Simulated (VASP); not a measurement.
Input:

```
Rb2Te
1.0
    0.00000     4.29840     4.29840
    4.29840     0.00000     4.29840
    4.29840     4.29840     0.00000
Rb Te
2 1
Direct
  0.25000   0.25000   0.25000
  0.75000   0.75000   0.75000
  0.00000   0.00000   0.00000
```

Method: PBE GGA, VASP's PBE PAW potentials (set 64) (plane waves; VASP). Numerical set-up: 400 eV cut-off, Gaussian smearing of 0.050 eV, potentials Rb_sv Te.

Unless said otherwise, spin-orbit coupling is left out, though it shifts the bands of the heavy elements here.

### Question
Estimate the band gap (along the path) with the smallest direct gap where there is one.

### Answer

- band gap (along the path): 1.89 eV
- smallest direct gap (along the path): 2.07 eV

The structure comes from a computed database's Rb2Te entry (Fm-3m); how it stands against other phases isn't given here. It was relaxed first.
